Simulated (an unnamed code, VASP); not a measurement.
## Cross-check of AlCo (CoAl strained to the junction's net) between VASP and the unnamed code

One calculation is typed for both programs; each brings its own data sets. How far apart do they land? The cell is generated by rule, not measured, and may not be a known phase. The structure shown is the end of the unnamed-code relaxation below.

Program: the unnamed code. Level of theory: plane waves, with VASP 6.6.1 beside it; PBE. Results are calculated unless marked as measured.

### Step 1. Starting point

Symmetry: P4/mmm, No. 123, tetragonal system. Conventional cell: a = 2.840 Å, b = 2.840 Å, c = 2.865 Å, α = 90.00°, β = 90.00°, γ = 90.00°. Nearest to Co lie 8 Al at 2.47 Å. Nearest to Al lie 8 Co at 2.47 Å. Farther neighbours are not listed.

### Step 2. The unnamed code: relaxation, PBE

The unnamed code runs on its default PAW (the set named soft_2) files.

This run makes the geometry at which the two programs are then compared.

Input file input.yaml:

```yaml
crystal:
  lattice:
    - [4.016, 0.0, 0.0]
    - [0.0, 4.016, 0.0]
    - [0.0, 0.0, 2.8571814167]
  atoms:
    - { symbol: Co, position: [0.0, 0.0, 0.0] }
    - { symbol: Co, position: [0.5, 0.5, 0.0] }
    - { symbol: Al, position: [0.5, 0.0, 0.5] }
    - { symbol: Al, position: [0.0, 0.5, 0.5] }
kpoints:
  mp_grid: { grid: [8, 8, 11] }
scf:
  occupations: { method: fermi_dirac, width: 0.1 }
  max_iter: 150
hamiltonian:
  xc: pbe
relax:
  f_tol: 0.01
  max_steps: 40
  cell: { fix: [a, b, angles] }
```

Started as:

```bash
dft run input.yaml --threads 8 --pin off --max-ram 40960MiB --backend cuda --events-out ev --progress --plain --runs-dir out --max-vram 78GiB
```

Numbers of over 12 decimals in the logs are rounded to 6 here.

What it wrote:

```text
Engine: dft, aarch64-unknown-linux-gnu
Pseudopotentials: kind: paw
Pseudopotential: Co, paw, valence charge 17, recommended cutoff 420 eV (normal), Co.paw
Pseudopotential: Al, paw, valence charge 3, recommended cutoff 420 eV (normal), Al.paw
Functional definition: PBE
  parameter kappa = 0.804
  parameter beta = 0.066725
  exchange = pbe_x(kappa = kappa, mu = beta*pi^2/3)
  correlation = pbe_c(beta = beta)
[...]
Crystal: 4 atoms, lattice volume = 46.081 Å³
Basis set: ecut = 420 eV, 929 PW (Γ), exchange–correlation on 54×54×40 points (8 copies of the dense FFT grid, shifted against one another)
Bands: 24, of which v1, the nominal top of the filled ones, is band 20 counted from 1 (19 counted from 0)
Symmetry: 32 space group operations
Space group: P4/mmm (ITA 123), of the structure as read, at distance tolerance 3.6e-5 Å
k-points: 90 of 704
Non-local potential: Co, projectors of the file, l = 0: 3, l = 1: 2, l = 2: 3, l = 3: 1
Non-local potential: Al, projectors of the file, l = 0: 2, l = 1: 2, l = 2: 1
PAW form: soft (Blöchl's): semilocal exchange-correlation on the pseudo side does not see the compensation charge
PAW one-centre angular grid: Co, 590 points (default); XC on 64 Gauss nodes
PAW one-centre angular grid: Al, 110 points (default); XC on 64 Gauss nodes
Initial density: superposition of atomic densities (neutral atoms: chi_scale 0, normalization atom), corrected by the library's trained network
Initial wavefunctions: pseudopotential atomic-orbital guess
[...]
Functional: x = pbe(κ = 0.804, μ = 0.219515), c = pbe(β = 0.066725)
SCF iter   1: F=—  HF=-11329.704234 eV  |F-HF|=—  |Δ(HF+E_count)|=         —  Δρ=8.81e-3  dr2=2.50e-2  ethr=1.77e-3  ⟨swp⟩=5.2  Hψ=9266  notcnv=0
preconditioner: auto → Kerker (q_TF=auto, 2.665 Å⁻¹)  [metal: Δε(μ)=0.054 eV  Ē_g=5.652 eV  σ=0.100 eV  W_gap=0.13  n_scr=10 (ndim 8)  ℏωp=26.8 eV  f_vac=0.000  D(μ)=1.67/eV (n_scr^D=10)]
SCF iter   2: F=—  HF=-11329.702079 eV  |F-HF|=—  |Δ(HF+E_count)|=   2.15e-3  Δρ=2.45e-3  dr2=2.57e-3  ethr=6.24e-5  ⟨swp⟩=1.1  Hψ=2897  notcnv=0
[...]
SCF iter   6: F=-11329.702285 eV  HF=-11329.702285 eV  |F-HF|=7.33e-8  |Δ(HF+E_count)|=   2.10e-7  Δρ=1.63e-5  dr2=8.78e-8  ethr=2.50e-10  ⟨swp⟩=4.1  Hψ=7935  notcnv=0
SCF 1 converged in 6 iterations: F = -11329.702285 eV  dr2 = 8.78e-8
  greatest PAW one-centre occupation: 1.000 electrons in one spin orbital (limit 2), on the Co atom at site 1 (counted from 0), in its partial waves of l = 1
relax step   1: F+E_penalty+E_count = -11329.70228474 eV  Δ(F+E_penalty+E_count) = +0.000e0 eV  max|allowed force component| = 4.081e-25 eV/Å  Δτ_max = 0.0000 Å  P = +1.417 GPa  Ω = 46.081 Å³  fix = [a, b, alpha, beta, gamma]  reactions: a +1.728, b +1.728 GPa  (6 SCF iters, dr2 threshold 1.00e-7 eV, accepted)
[...]
relax step   2: F+E_penalty+E_count = -11329.70250511 eV  Δ(F+E_penalty+E_count) = -2.204e-4 eV  max|allowed force component| = 6.985e-26 eV/Å  Δτ_max = 0.0000 Å  P = +1.105 GPa  Ω = 46.160 Å³  energy of the carried Pulay correction = -5.598e-5 eV  fix = [a, b, alpha, beta, gamma]  reactions: a +1.495, b +1.495 GPa  (6 SCF iters, dr2 threshold 4.00e-7 eV, accepted)
[...]
relax step   3: F+E_penalty+E_count = -11329.70252239 eV  Δ(F+E_penalty+E_count) = -1.728e-5 eV  max|allowed force component| = 3.352e-26 eV/Å  Δτ_max = 0.0000 Å  P = +0.891 GPa  Ω = 46.215 Å³  energy of the carried Pulay correction = -9.451e-5 eV  fix = [a, b, alpha, beta, gamma]  reactions: a +1.334, b +1.334 GPa  (6 SCF iters, dr2 threshold 2.63e-7 eV, accepted)
[...]
relax step   4: F+E_penalty+E_count = -11329.70261278 eV  Δ(F+E_penalty+E_count) = -9.039e-5 eV  max|allowed force component| = 1.056e-28 eV/Å  Δτ_max = 0.0000 Å  P = +0.894 GPa  Ω = 46.215 Å³  fix = [a, b, alpha, beta, gamma]  reactions: a +1.336, b +1.336 GPa  stress off target by 1.10e-2 GPa on what of the cell is left free  SCF on the basis re-selected at this cell (its energy is not comparable with the rows above)  (8 SCF iters)
basis re-selected at this cell: Δ(F+E_penalty+E_count) = -9.039e-5 eV, ΔP = +0.004 GPa vs the last step (what re-selecting the basis moved, of the pressure what is left beyond the Pulay correction that the steps carried, after the strain that the cell walked since its last selection, with what the two solves' SCF thresholds leave and, on support functions, any second-order correction that the steps lacked; it is no m [...]
SCF converged after 8 iterations
Free energy (F): -11329.702613 eV
Harris-Foulkes:  -11329.702613 eV  (|F-HF|=3.64e-12)
Internal energy: -11329.643919 eV  (E = F + TS)
E sigma→0 (E₀):  -11329.673266 eV
Entropy (-TS):   -0.058694 eV (-14.673 meV/atom)
Fermi energy:    14.485593 eV
--- Per-component energies (eV) ---
  E_band       = -566.824303
  E_kinetic    = 966.890306
  E_local      = -7340.550536  (includes V_loc(G=0)·N_el)
  E_nonlocal   = 933.047109
  E_hartree    = 3171.057135
  E_xc         = -401.610997
  E_vxc        = -473.782966  (∫ρ·V_xc dr)
  E_paw        = -3970.491983  (= ΣΔE_a)
  E_vpaw       = -994.542589  (= ΣTr[D̂ρ^β])
  E_aug_tail   = 0.000106  (compensation charges beyond the density's cutoff)
  E_ewald      = -4687.985059
  E_smearing   = -0.058694  (= −TS)
  E_closure    = 0.000000  (closes the sum)
  Σ components = -11329.702613   (vs F -11329.702613, Δ=0.00e0)
--- Forces (eV/Å), atoms counted from 1 ---
  atom   1  Co     0.00000000     0.00000000     0.00000000
  atom   2  Co    -0.00000000     0.00000000     0.00000000
  atom   3  Al    -0.00000000     0.00000000    -0.00000000
  atom   4  Al     0.00000000     0.00000000     0.00000000
  max |Σ_I F_I| component: 1.43e-27 eV/Å
--- Stress (GPa, compression-positive) ---
        1.335534      -0.000000       0.000000
       -0.000000       1.335534       0.000000
        0.000000       0.000000       0.010966
  P = ⅓ Tr σ = 0.8940 GPa (8.940 kbar)
--- Band table (eV; the first three rows and the last of 90) ---
  k-point 0: bands = [... 16 lower, 12.9779, 13.6719, 13.6719, 13.7040, 14.3120, 16.9827, 18.0586, 20.2455]
  k-point 1: bands = [... 16 lower, 13.3223, 13.5911, 13.5911, 13.7124, 14.3148, 16.9869, 18.0753, 18.9712]
  k-point 2: bands = [... 16 lower, 13.3882, 13.7352, 14.0347, 14.0347, 14.3223, 16.9934, 17.0906, 18.1277]
  k-point 89: bands = [... 16 lower, 13.0169, 13.0169, 13.0436, 13.0436, 14.3181, 14.3181, 17.0073, 17.0073]
--- Relaxed structure (3 steps of the walk, 3 accepted, 1 SCFs on fresh bases) ---
  F+E_penalty+E_count = -11329.70261278 eV   max|allowed force component| = 1.056e-28 eV/Å   (the final SCF, on the basis selected at the relaxed cell)
  cell:  # Å, volume = 46.2149 Å³
    - [4.016, 0, 0.0]
    - [0, 4.016, 0.0]
    - [0.0, 0.0, 2.865464]
  atoms:
    - { symbol: Co, position: [0, 0, 0.0] }
    - { symbol: Co, position: [0.5, 0.5, 0.0] }
    - { symbol: Al, position: [0.5, 0, 0.5] }
    - { symbol: Al, position: [0, 0.5, 0.5] }
```

It took 2.2 s on 1 × NVIDIA GB200 (shared by up to 2 runs) with 8 threads of Arm Neoverse V2, shared host; peak memory 1 GiB.

Reading the cycles: dr2 is the Hartree energy of the density residual (eV), the measure of convergence; HF is the Harris–Foulkes estimate of the energy, which meets the free energy F at convergence.

### Step 3. VASP: single point, PBE

The same cell, functional, mesh and smearing now go to VASP, with its own data sets.

Lines of VASP's logs that name or quote its potential files are left out.

Input file INCAR:

```
SYSTEM = AlCo
PREC = Accurate
ENCUT = 600
EDIFF = 1E-06
NELM = 120
ISMEAR = -1
SIGMA = 0.1
LREAL = .FALSE.
ALGO = Normal
GGA = PE
NBANDS = 18
LASPH = .TRUE.
LORBIT = 11
LWAVE = .FALSE.
LCHARG = .FALSE.
ISIF = 2
GGA_COMPAT = .FALSE.
```

Input file POSCAR:

```
AlCo
1.0
    4.0160000000      0.0000000000      0.0000000000
    0.0000000000      4.0160000000      0.0000000000
    0.0000000000      0.0000000000      2.8654635233
Co Al
2 2
Direct
    0.0000000000      0.0000000000      0.0000000000
    0.5000000000      0.5000000000      0.0000000000
    0.5000000000      0.0000000000      0.5000000000
    0.0000000000      0.5000000000      0.5000000000
```

Input file KPOINTS:

```
Automatic mesh
0
Gamma
8 8 11
0 0 0
```

The projector-augmented-wave data sets are Co and Al (PBE family, release 64).

Started as:

```bash
mpirun -np 1 vasp_std
```

What it wrote:

```text
[banner, memory and clock lines left out]
running    1 mpi-ranks, on    1 nodes
 distrk:  each k-point on    1 cores,    1 groups
 distr:  one band on    1 cores,    1 groups

 POSCAR found type information on POSCAR CoAl
 POSCAR found :  2 types and       4 ions
 LDA part: xc-table for (Slater+PW92), standard interpolation
 POSCAR, INCAR and KPOINTS ok, starting setup
 FFT: planning ... GRIDC
 FFT: planning ... GRID_SOFT
 FFT: planning ... GRID
 WAVECAR not read
 entering main loop
       N       E                     dE             d eps       ncg     rms          rms(c)
DAV:   1     0.126658929034E+03    0.12666E+03   -0.11338E+04  3248   0.162E+03
DAV:   2    -0.214914770788E+02   -0.14815E+03   -0.14191E+03  3242   0.291E+02
DAV:   3    -0.272060440277E+02   -0.57146E+01   -0.55986E+01  3802   0.746E+01
DAV:   4    -0.273301967904E+02   -0.12415E+00   -0.12396E+00  4018   0.951E+00
DAV:   5    -0.273340753763E+02   -0.38786E-02   -0.38784E-02  3982   0.163E+00    0.177E+01
DAV:   6    -0.327519523500E+02   -0.54179E+01   -0.76940E+01  3626   0.142E+02    0.250E+01
DAV:   7    -0.240379427963E+02    0.87140E+01   -0.38423E+01  3532   0.932E+01    0.250E+00
DAV:   8    -0.240341903644E+02    0.37524E-02   -0.69708E-01  3358   0.606E+00    0.173E+00
DAV:   9    -0.240048378552E+02    0.29353E-01   -0.64387E-02  4298   0.379E+00    0.496E-01
DAV:  10    -0.240034608313E+02    0.13770E-02   -0.26671E-03  4104   0.561E-01    0.153E-01
DAV:  11    -0.240034676786E+02   -0.68473E-05   -0.92149E-05  4220   0.773E-02    0.951E-02
DAV:  12    -0.240034484263E+02    0.19252E-04   -0.32257E-05  4450   0.613E-02    0.109E-02
DAV:  13    -0.240034488856E+02   -0.45927E-06   -0.86628E-07  1958   0.886E-03
   1 F= -.24003449E+02 E0= -.23973996E+02  d E =-.589048E-01
```

From OUTCAR (step 3):

```text
ion  position               nearest neighbor table
   1  0.000  0.000  0.000-   3 2.47   4 2.47   3 2.47   4 2.47   4 2.47   4 2.47   3 2.47   3 2.47
                             2 2.84   2 2.84   2 2.84   2 2.84
   2  0.500  0.500  0.000-   3 2.47   4 2.47   3 2.47   4 2.47   3 2.47   3 2.47   4 2.47   4 2.47
                             1 2.84   1 2.84   1 2.84   1 2.84
   3  0.500  0.000  0.500-   1 2.47   2 2.47   1 2.47   2 2.47   2 2.47   2 2.47   1 2.47   1 2.47
                             4 2.84   4 2.84   4 2.84   4 2.84
   4  0.000  0.500  0.500-   1 2.47   2 2.47   1 2.47   2 2.47   1 2.47   1 2.47   2 2.47   2 2.47
                             3 2.84   3 2.84   3 2.84   3 2.84

  LATTYP: Found a simple tetragonal cell.
 ALAT       =     4.0160000000
 C/A-ratio  =     0.7135118335

 Subroutine GETGRP returns: Found 16 space group operations
 (whereof 16 operations were pure point group operations)

The static configuration has the point symmetry D_4h.

 Found     90 irreducible k-points:

   k-points           NKPTS =     90   k-points in BZ     NKDIM =     90   number of bands    NBANDS=     18

   dimension x,y,z NGX =    32 NGY =   32 NGZ =   24
   dimension x,y,z NGXF=    64 NGYF=   64 NGZF=   48

   ENCUT  =  600.0 eV  44.10 Ry    6.64 a.u.   8.02  8.02  5.72*2*pi/ulx,y,z

   NELECT =      24.0000    total number of electrons

 k-points in reciprocal lattice and weights: Automatic mesh
   0.00000000  0.00000000  0.00000000       0.001
   0.12500000  0.00000000  0.00000000       0.006
   0.25000000  0.00000000  0.00000000       0.006
   0.37500000  0.00000000  0.00000000       0.006
   0.50000000  0.00000000  0.00000000       0.003
   0.12500000  0.12500000  0.00000000       0.006
   0.25000000  0.12500000  0.00000000       0.011
   0.37500000  0.12500000  0.00000000       0.011
   0.50000000  0.12500000  0.00000000       0.006
[...]
0.50000000  0.37500000  0.45454545       0.011
   0.50000000  0.50000000  0.45454545       0.003

 average (electrostatic) potential at core
       1 -77.7612       2 -77.7612       3 -69.2078       4 -69.2078

 E-fermi :  10.5618

 k-point     1 :       0.0000    0.0000    0.0000
  band No.  band energies     occupation
    ...
      9       9.0606      2.00000
     10       9.7472      1.99942
     11       9.7472      1.99942
     12       9.7790      1.99920
     13      10.3815      1.71708
     14      13.0876      0.00000
     15      14.1157      0.00000
     16      16.3549      0.00000
     17      16.6831      0.00000
     18      16.6831      0.00000

 k-point     2 :       0.1250    0.0000    0.0000
  band No.  band energies     occupation
    ...
      9       9.0868      2.00000
     10       9.6966      1.99965
     11       9.6980      1.99965
     12       9.7212      1.99955
     13      10.5131      1.23893
     14      13.3947      0.00000
     15      14.4949      0.00000
     16      15.8496      0.00000
     17      16.1893      0.00000
     18      16.5660      0.00000

 k-point     3 :       0.2500    0.0000    0.0000
  band No.  band energies     occupation
    ...
      8       9.1071      2.00000
      9       9.1613      2.00000
     10       9.4521      1.99997
     11       9.5733      1.99990
     12       9.6470      1.99979
     13      10.8945      0.06933
     14      13.6517      0.00000
     15      14.5409      0.00000
     16      15.3070      0.00000
     17      15.9764      0.00000
    ...

  Total        0.3671616      0.3671616     -0.0138646      0.0000000      0.0000000      0.0000000
  in kB       12.7287425     12.7287425     -0.4806580      0.0000000      0.0000000      0.0000000
  external PRESSURE =       8.3256090 kB  Pullay stress =       0.0000000 kB

  energy-cutoff  :      600.00
  volume of cell :       46.21
      direct lattice vectors                 reciprocal lattice vectors
     4.016000000  0.000000000  0.000000000     0.249003984  0.000000000  0.000000000
     0.000000000  4.016000000  0.000000000     0.000000000  0.249003984  0.000000000
     0.000000000  0.000000000  2.865463523     0.000000000  0.000000000  0.348983678

 POSITION                                       TOTAL-FORCE (eV/Angst)
 -----------------------------------------------------------------------------------
      0.00000      0.00000      0.00000        -0.000000      0.000000      0.000000
      2.00800      2.00800      0.00000         0.000000     -0.000000     -0.000000
      2.00800      0.00000      1.43273        -0.000000      0.000000      0.000000
      0.00000      2.00800      1.43273        -0.000000      0.000000      0.000000
 -----------------------------------------------------------------------------------
    total drift:                                0.000000     -0.000000     -0.000000

  FREE ENERGIE OF THE ION-ELECTRON SYSTEM (eV)
  ---------------------------------------------------
  free  energy   TOTEN  =       -24.0034488856 eV

  energy  without entropy=      -23.9445441026  energy(sigma->0) =      -23.97399649

 total charge
# of ion       s       p       d       tot
------------------------------------------
    1        0.435   0.508   7.510   8.453
    2        0.435   0.508   7.510   8.453
    3        0.395   0.429   0.000   0.824
    4        0.395   0.429   0.000   0.824
--------------------------------------------------
tot          1.660   1.874  15.020  18.554

[... 3 further parts left out ...]
```

This run has no spin polarisation, so a moment on Co, if there is one, isn't seen.

### Step 4. Comparison

Known differences besides the potentials themselves: the data sets hold 40 valence electrons in the unnamed code (on its default PAW (the set named soft_2) files) and 24 in VASP; the cutoff is 420 eV in the unnamed code and 600 eV in VASP; the unnamed code's pressure holds a Pulay correction, VASP's none. Total energies have different zeros and are not compared.

The two programs side by side:

```
      quantity  unnamed  VASP  difference
pressure (GPa)    0.89  0.83       +0.06
```

### Step 5. Summary of results

| Property | Result |
| --- | --- |
| difference in pressure (single point, PBE) | 0.061 GPa |

**Reading.** The difference in pressure is 0.061 GPa (single point, PBE), within the 1 GPa picked in this series as the mark of a large difference. The data sets hold unlike numbers of valence electrons (40 in the unnamed code and 24 in VASP), so part of the differences may come from the potentials. Such differences can come from data sets, numerical settings and the points named under the comparisons, not from the functional's error against experiment.

[Lines on the potential files, build, host, timing and source positions are cut from VASP's logs without a mark.]

[Logs are printed without paths, hosts, clocks, repeated set-up lines and the standing remarks that a program may print on its own settings, such as how far it seeks lower states.]

[Hosts, paths, dates, database ids (printed as entryN), source tags and the programs' standing remarks are cut or masked in the printed files.]

[VASP runs that did not converge can be left out without a line of their own.]
